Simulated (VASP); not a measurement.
Computed with PBE GGA, VASP's PBE PAW potentials (set 64) (plane waves; VASP 6.6.1).

A VASP calculation is set up with these files.

### KPOINTS
```
kpoints
0
Gamma
9 9 8
```

**KPOINTS_OPT**
```
k-points along high-symmetry lines
6
Line-mode
Reciprocal
  0.000000   0.000000   0.000000 ! GAMMA
  0.500000   0.000000   0.000000 ! M

  0.500000   0.000000   0.000000 ! M
  0.333333   0.333333   0.000000 ! K

  0.333333   0.333333   0.000000 ! K
  0.000000   0.000000   0.000000 ! GAMMA

  0.000000   0.000000   0.000000 ! GAMMA
  0.000000   0.000000   0.500000 ! A

  0.000000   0.000000   0.500000 ! A
  0.500000   0.000000   0.500000 ! L

  0.500000   0.000000   0.500000 ! L
  0.333333   0.333333   0.500000 ! H

  0.333333   0.333333   0.500000 ! H
  0.000000   0.000000   0.500000 ! A

  0.500000   0.000000   0.500000 ! L
  0.500000   0.000000   0.000000 ! M

  0.333333   0.333333   0.500000 ! H
  0.333333   0.333333   0.000000 ! K
```

INCAR:
```
ALGO=Normal
EDIFF=1E-6
ENCUT=400
GGA=PE
ISIF=2
ISMEAR=-1
LASPH=.TRUE.
LCHARG=.FALSE.
LMAXMIX=6
LREAL=.FALSE.
LWAVE=.FALSE.
NELM=100
PREC=Accurate
SIGMA=0.1
SYSTEM=WC
```

**POSCAR**
```
WC
1
    2.8442590000     0.0000000000     0.0000000000
   -1.4221290000     2.4632000000     0.0000000000
    0.0000000000     0.0000000000     2.7690220000
W C
1 1
Direct
  0.0000000000   0.0000000000   0.0000000000
  0.6666670000   0.3333330000   0.5000000000
```

POTCAR, in this order: W_sv C (PBE.64 set). Program: vasp_std.

At this cut-off the stress carries a Pulay error, which pulls relaxed volumes low. Unless said otherwise, spin-orbit coupling is left out, though it shifts the bands of the heavy elements here.

Question: Predict the energy per atom (σ→0), pressure, band gap (over mesh and band path).

Answer: 
The energy per atom (σ→0) is -11.131 eV/atom and the band gap (over mesh and band path) is none (metal, semimetal or under 0.01 eV). The pressure comes out as 37.91 GPa.

**OSZICAR**
```
...
DAV:   8    -0.222672494547E+02    0.24181E-01   -0.44748E-02  1740   0.192E+00    0.932E-01
DAV:   9    -0.222662024017E+02    0.10471E-02   -0.34053E-03  1650   0.408E-01    0.120E-01
DAV:  10    -0.222661851075E+02    0.17294E-04   -0.19662E-04  1725   0.188E-01    0.731E-02
DAV:  11    -0.222661817580E+02    0.33495E-05   -0.18632E-05  1740   0.390E-02    0.824E-03
DAV:  12    -0.222661805717E+02    0.11863E-05   -0.31897E-06  1600   0.180E-02    0.325E-03
DAV:  13    -0.222661806223E+02   -0.50581E-07   -0.73831E-08   800   0.312E-03
   1 F= -.22266181E+02 E0= -.22261081E+02  d E =-.102002E-01
       N       E                     dE             ncg
```

The structure is a computed database's WC entry with its cell scaled down, so the large positive pressure reflects this compression; how it stands against other phases isn't given here. The cell was not relaxed at this level.
